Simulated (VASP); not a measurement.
LaYN2 (distorted ordered alloy on wurtzite lattice): a PBE single-point calculation in VASP

INCAR

```
NBANDS = 24
LWAVE = .FALSE.
GGA = PE
EDIFF = 1E-7
LASPH = .TRUE.
LCHARG = .TRUE.
ISMEAR = -1
ENCUT = 520
LELF = .TRUE.
PREC = Accurate
ISIF = 2
NSW = 0
SIGMA = 0.02
NELM = 120
LREAL = .FALSE.
IBRION = -1
```

KPOINTS

```
KPOINTS created by Atomic Simulation Environment
0
Gamma
6 6 4
0 0 0
```

POSCAR

```
Y  La N
 1.0000000000000000
     4.0826000000000002    0.0764000000000000   -0.0424000000000000
    -1.9751000000000001    3.4028999999999998    0.0519000000000000
    -0.0580000000000000    0.0484000000000000    5.5080999999999998
 Y   La  N
   1   1   2
Cartesian
 -0.0104358899999999  2.2482745699999995  5.5144540700000002
  2.0361765699999999  1.2635790099999999  2.5001468499999997
  0.0264491000000002  2.2851482599999997  2.1529002199999998
  1.9976056100000004  1.2272715100000000  5.0477822500000000
```

VASP ran with the recommended PBE PAW datasets (32 valence electrons in the cell).

Command

```
mpirun -np 1 vasp_std
```

OSZICAR

```
N       E                     dE             d eps       ncg     rms          rms(c)
DAV:   1     0.300327983730E+03    0.30033E+03   -0.13610E+04  3808   0.180E+03
DAV:   2     0.165327236443E+02   -0.28380E+03   -0.25086E+03  4336   0.340E+02
DAV:   3    -0.377938246545E+02   -0.54327E+02   -0.51429E+02  5592   0.146E+02
DAV:   4    -0.412875045024E+02   -0.34937E+01   -0.34672E+01  6352   0.328E+01
DAV:   5    -0.415154288003E+02   -0.22792E+00   -0.22782E+00  5552   0.829E+00    0.341E+01
DAV:   6    -0.337885710732E+02    0.77269E+01   -0.64642E+01  5456   0.397E+01    0.341E+01
DAV:   7    -0.334806937771E+02    0.30788E+00   -0.62533E+00  6304   0.181E+01    0.206E+01
DAV:   8    -0.334665658701E+02    0.14128E-01   -0.16119E+00  6288   0.864E+00    0.283E+00
DAV:   9    -0.334214127074E+02    0.45153E-01   -0.40011E-01  5768   0.350E+00    0.886E-01
DAV:  10    -0.334201549291E+02    0.12578E-02   -0.37903E-02  5944   0.144E+00    0.492E-01
DAV:  11    -0.334205338958E+02   -0.37897E-03   -0.12524E-02  6328   0.759E-01    0.212E-01
DAV:  12    -0.334203419003E+02    0.19200E-03   -0.31802E-03  5792   0.407E-01    0.923E-02
DAV:  13    -0.334204389359E+02   -0.97036E-04   -0.36778E-04  5584   0.143E-01    0.237E-02
DAV:  14    -0.334204559502E+02   -0.17014E-04   -0.14855E-04  5888   0.609E-02    0.169E-02
DAV:  15    -0.334204603571E+02   -0.44069E-05   -0.20794E-05  6032   0.298E-02    0.805E-03
DAV:  16    -0.334204604419E+02   -0.84796E-07   -0.44895E-06  5504   0.117E-02    0.287E-03
DAV:  17    -0.334204604478E+02   -0.58944E-08   -0.98602E-07  5912   0.610E-03
   1 F= -.33420460E+02 E0= -.33420460E+02  d E =-.169566E-12
```

From OUTCAR

```
k-points           NKPTS =     76   k-points in BZ     NKDIM =     76   number of bands    NBANDS=     24

   NELECT =      32.0000    total number of electrons

   dimension x,y,z NGX =    30 NGY =   30 NGZ =   42
   dimension x,y,z NGXF=    60 NGYF=   60 NGZF=   84

  energy-cutoff  :      520.00
  volume of cell :       77.34
      direct lattice vectors                 reciprocal lattice vectors
     4.082600000  0.076400000 -0.042400000     0.242323949  0.140628797  0.001315945
    -1.975100000  3.402900000  0.051900000    -0.005467785  0.290733243 -0.002612266
    -0.058000000  0.048400000  5.508100000     0.001916870 -0.001656904  0.181585551

 k-points in reciprocal lattice and weights: KPOINTS created by Atomic Simulation Env
   0.00000000  0.00000000  0.00000000       0.007
   0.16666667  0.00000000  0.00000000       0.014
   0.33333333  0.00000000  0.00000000       0.014
   0.50000000  0.00000000  0.00000000       0.007
   0.00000000  0.16666667  0.00000000       0.014
   0.16666667  0.16666667  0.00000000       0.014
   0.33333333  0.16666667  0.00000000       0.014
   0.50000000  0.16666667  0.00000000       0.014
   ...

 E-fermi :   5.0829

 k-point     1 :       0.0000    0.0000    0.0000
  band No.  band energies     occupation
      1     -35.9126      2.00000
      2     -25.8896      2.00000
      3     -16.3036      2.00000
      4     -15.9042      2.00000
      5     -15.8940      2.00000
      6      -9.9246      2.00000
      7      -9.6655      2.00000
      8      -9.5166      2.00000
      9      -7.2272      2.00000
     10      -6.8902      2.00000
     11       2.2865      2.00000
     12       2.4536      2.00000
     13       3.3114      2.00000
     14       3.4964      2.00000
     15       3.5529      2.00000
     16       4.4145      2.00000
     17       6.4365      0.00000
     18       7.7165      0.00000
     19       8.2581      0.00000
     20       8.5878      0.00000
     21       9.0485      0.00000
     22       9.0836      0.00000
     23       9.2041      0.00000
     24       9.3009      0.00000

 k-point     2 :       0.1667    0.0000    0.0000
  band No.  band energies     occupation
      1     -35.9096      2.00000
      2     -25.8690      2.00000
      3     -16.2972      2.00000
      4     -15.9694      2.00000
      5     -15.9088      2.00000
      6     -10.2789      2.00000
      7      -9.8485      2.00000
      8      -9.5989      2.00000
      9      -6.8424      2.00000
     10      -6.5047      2.00000
     11       2.2235      2.00000
     12       2.7146      2.00000
     13       3.2278      2.00000
     14       3.5247      2.00000
     15       3.6865      2.00000
     16       4.4028      2.00000
     17       7.0130      0.00000
     18       7.4686      0.00000
     19       8.0407      0.00000
     20       8.6078      0.00000
     21       8.9923      0.00000
     22       9.1998      0.00000
     23       9.2921      0.00000
     24       9.3210      0.00000

 k-point     3 :       0.3333    0.0000    0.0000
  band No.  band energies     occupation
      1     -35.9037      2.00000
      2     -25.8273      2.00000
      3     -16.2845      2.00000
      4     -16.1019      2.00000
      5     -15.9316      2.00000
      6     -11.0253      2.00000
      7      -9.8502      2.00000
      8      -9.6998      2.00000
      9      -6.5298      2.00000
     10      -5.7168      2.00000
     11       2.3863      2.00000
     12       3.0074      2.00000
     13       3.2954      2.00000
     14       3.6362      2.00000
     15       4.1491      2.00000
     16       4.4257      2.00000
     17       6.8418      0.00000
     18       7.8323      0.00000
     19       7.9372      0.00000
     20       8.5483      0.00000
     21       9.1564      0.00000
     22       9.2089      0.00000
     23       9.2850      0.00000
     24       9.3687      0.00000

 k-point     4 :       0.5000    0.0000    0.0000
  band No.  band energies     occupation
      1     -35.9008      2.00000
      2     -25.8062      2.00000
      3     -16.2774      2.00000
      4     -16.1672      2.00000
      5     -15.9428      2.00000
      6     -11.3217      2.00000
      7      -9.8479      2.00000
      8      -9.7442      2.00000
      9      -6.3911      2.00000
     10      -5.4203      2.00000
     11       2.5778      2.00000
     12       2.9416      2.00000
     13       3.6290      2.00000
     14       3.7547      2.00000
     15       4.3923      2.00000
     16       4.5131      2.00000
     17       6.8147      0.00000
     18       7.4310      0.00000
     19       8.0251      0.00000
     20       8.5814      0.00000
     21       9.1546      0.00000
     22       9.2450      0.00000
     23       9.2966      0.00000
     24       9.3133      0.00000

 k-point     5 :       0.0000    0.1667    0.0000
  band No.  band energies     occupation
      1     -35.9089      2.00000
      2     -25.8653      2.00000
      3     -16.2953      2.00000
      4     -15.9685      2.00000
      5     -15.9158      2.00000
      6     -10.1777      2.00000
      7      -9.8245      2.00000
      8      -9.7086      2.00000
      9      -6.8761      2.00000
     10      -6.5898      2.00000
     11       2.2815      2.00000
     12       2.7057      2.00000
     13       3.2002      2.00000
     14       3.4949      2.00000
     15       3.7003      2.00000
     16       4.4164      2.00000
     17       7.1627      0.00000
     18       7.5749      0.00000
     19       7.7590      0.00000
     20       8.6118      0.00000
     21       9.0874      0.00000
     22       9.1391      0.00000
     23       9.2604      0.00000
     24       9.3570      0.00000

 k-point     6 :       0.1667    0.1667    0.0000
  band No.  band energies     occupation
      1     -35.9046      2.00000
      2     -25.8346      2.00000
      3     -16.2852      2.00000
      4     -16.0469      2.00000
      5     -15.9526      2.00000
      6     -10.7137      2.00000
      7      -9.8723      2.00000
      8      -9.8072      2.00000
      9      -6.6393      2.00000
     10      -5.9733      2.00000
     11       2.3155      2.00000
     12       3.0827      2.00000
     13       3.2125      2.00000
     14       3.4199      2.00000
     15       4.0733      2.00000
     16       4.4423      2.00000
     17       7.0290      0.00000
     18       7.5612      0.00000
     19       8.0293      0.00000
     20       8.7340      0.00000
     21       9.0449      0.00000
     22       9.1883      0.00000
     23       9.2822      0.00000
     24       9.4198      0.00000

 k-point     7 :       0.3333    0.1667    0.0000
  band No.  band energies     occupation
      1     -35.9001      2.00000
      2     -25.8025      2.00000
      3     -16.2754      2.00000
      4     -16.1348      2.00000
      5     -15.9834      2.00000
      6     -11.2039      2.00000
      7      -9.9632      2.00000
      8      -9.8163      2.00000
      9      -6.4110      2.00000
     10      -5.3776      2.00000
     11       2.6779      2.00000
     12       3.1187      2.00000
     13       3.3026      2.00000
     14       3.6602      2.00000
     15       4.3990      2.00000
     16       4.4945      2.00000
     17       6.9100      0.00000
     18       7.2928      0.00000
     19       8.0766      0.00000
     20       8.7462      0.00000
     21       9.0376      0.00000
     22       9.1715      0.00000
     23       9.2920      0.00000
     24       9.4216      0.00000

 k-point     8 :       0.5000    0.1667    0.0000
  band No.  band energies     occupation
      1     -35.9000      2.00000
      2     -25.8016      2.00000
      3     -16.2767      2.00000
      4     -16.1451      2.00000
      5     -15.9778      2.00000
      6     -11.2721      2.00000
      7      -9.9196      2.00000
      8      -9.8213      2.00000
      9      -6.3823      2.00000
     10      -5.3070      2.00000
     11       2.7283      2.00000
     12       3.1548      2.00000
     13       3.4113      2.00000
     14       3.7203      2.00000
     15       4.2447      2.00000
     16       4.5392      2.00000
     17       6.7903      0.00000
     18       7.1316      0.00000
     19       7.9948      0.00000
     20       8.7460      0.00000
     21       9.0266      0.00000
     22       9.1590      0.00000
     23       9.2611      0.00000
     24       9.3955      0.00000

 ...

  Total        2.7724795      0.7731946      3.3166992     -1.0621322     -0.6253593      0.8050464
  in kB       57.4357726     16.0178035     68.7100415    -22.0035468    -12.9551881     16.6776574
  external PRESSURE =      47.3878725 kB  Pullay stress =       0.0000000 kB

 POSITION                                       TOTAL-FORCE (eV/Angst)
 -----------------------------------------------------------------------------------
     -0.01044      2.24827      5.51445        -0.397195      0.630055     -2.462251
      2.03618      1.26358      2.50015         0.593449     -0.735191      1.590817
      0.02645      2.28515      2.15290        -0.379932      0.413885      0.302414
      1.99761      1.22727      5.04778         0.183678     -0.308749      0.569020
 -----------------------------------------------------------------------------------
    total drift:                               -0.000238     -0.000131      0.000149

  FREE ENERGIE OF THE ION-ELECTRON SYSTEM (eV)
  ---------------------------------------------------
  free  energy   TOTEN  =       -33.4204604478 eV

  energy  without entropy=      -33.4204604478  energy(sigma->0) =      -33.42046045
```

The gap between bands v and c on the k mesh is 1.88 eV and the least direct gap on the k mesh is 2.02 eV. The pressure is 4.7 GPa and the largest force is 2.57 eV/Å.

Band v is the last that the valence electrons fill when counted band by band, and c is the next.

The run took about 3.3 min on one core of a shared host (Intel Xeon Platinum 8488C) and held 0.32 GiB at most.
